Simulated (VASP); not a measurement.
Here is the system:

```
CELL_PARAMETERS angstrom
     -1.49023     1.49023     1.49397
      1.49023    -1.49023     1.49397
      1.49770     1.49770    -1.49397
ATOMIC_POSITIONS crystal
  V  0.00000 0.00000 0.00000
```

These are PBE GGA, VASP's PBE PAW potentials (set 64) (plane waves; VASP) values and carry that method's errors. Numerical set-up: 480 eV cut-off, 16×16×16 Γ-centred mesh, first-order Methfessel-Paxton smearing of 0.10 eV, potentials V_sv.

Question: Give the stress tensor in GPa (positive for a compressed cell).

Answer: 
```
1.61  0.05  0.00
0.05  1.61  0.00
0.00  0.00  1.63
```
The pressure is its mean diagonal, 1.62 GPa.

The compound is V in the bcc structure. This cell was strained or had an atom moved on purpose. The run is not spin-polarised, so no magnetic state was tried.
